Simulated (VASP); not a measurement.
A convergence study with VASP on YN (rock salt): one setting is varied, all else stays as given below, so the limit is that of these other settings.

```yaml
crystal:
  lattice:
    - [0.00000, 2.44000, 2.44000]
    - [2.44000, 0.00000, 2.44000]
    - [2.44000, 2.44000, 0.00000]
  atoms:
    - { symbol: Y, position: [0.00000, 0.00000, 0.00000] }
    - { symbol: N, position: [0.50000, 0.50000, 0.50000] }
```

Calculation: PBE GGA, VASP's PBE PAW potentials (set 64) (plane waves; VASP). The tightest run used: 700 eV cut-off, 18×18×18 Γ-centred mesh, tetrahedra with Blöchl corrections, potentials Y_sv N.

Gaps are read on the run's mesh, which can miss a band edge.

| setting | E (eV/atom) | gap on the mesh (eV) | irreducible k-points |
|---|---|---|---|
| 3×3×3 mesh | -9.0099 | 0.529 | 4 |
| 4×4×4 mesh | -9.0850 | 0.109 | 8 |
| 5×5×5 mesh | -9.1042 | 0.342 | 10 |
| 6×6×6 mesh | -9.1106 | 0.164 | 16 |
| 7×7×7 mesh | -9.1131 | 0.272 | 20 |
| 8×8×8 mesh | -9.1143 | 0.176 | 29 |
| 9×9×9 mesh | -9.1148 | 0.239 | 35 |

These are the cheaper rows. Estimate the results at 18×18×18 mesh, and how far the last row shown lies from them.

| quantity | tightest run | last row shown is off by |
|---|---|---|
| E (eV/atom) | -9.1154 | 0.0006 |
| gap on the mesh (eV) | 0.182 | 0.057 |

The compound is YN in the rock salt structure. The cell was not relaxed at this level.
